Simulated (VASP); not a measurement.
Given:

```yaml
crystal:
  lattice:
    - [4.28085, 0.00000, 0.00000]
    - [0.00000, 4.28085, 0.00000]
    - [0.00000, 0.00000, 4.28085]
  atoms:
    - { symbol: Tl, position: [0.00000, 0.00000, 0.00000] }
    - { symbol: I, position: [0.50000, 0.50000, 0.50000] }
```

Calculation: PBE GGA, VASP's PBE PAW potentials (set 64) (plane waves; VASP). Run with 400 eV cut-off, Gaussian smearing of 0.050 eV, potentials Tl_d I.

Unless said otherwise, spin-orbit coupling is left out, though it shifts the bands of the heavy elements here.

**Question.** Give the energies of bands 7 to 13 at the high-symmetry points, in eV from the valence-band maximum.

**Answer.** 
```csv
band,Γ,X,M,R
7,-4.45,-5.33,-4.12,-3.47
8,-0.83,-0.29,-2.50,-1.57
9,-0.83,-0.29,-2.50,-1.57
10,-0.83,-0.13,-0.15,-1.57
11,5.90,1.97,4.65,1.81
12,5.90,4.71,4.65,1.81
13,6.25,4.71,5.90,1.81
```

The gap is indirect, 1.81 eV, from the valence maximum at Γ-R at 0.36 to the conduction minimum at R.

The structure comes from a computed database's TlI entry (Pm-3m); how it stands against other phases isn't given here. It was relaxed first.
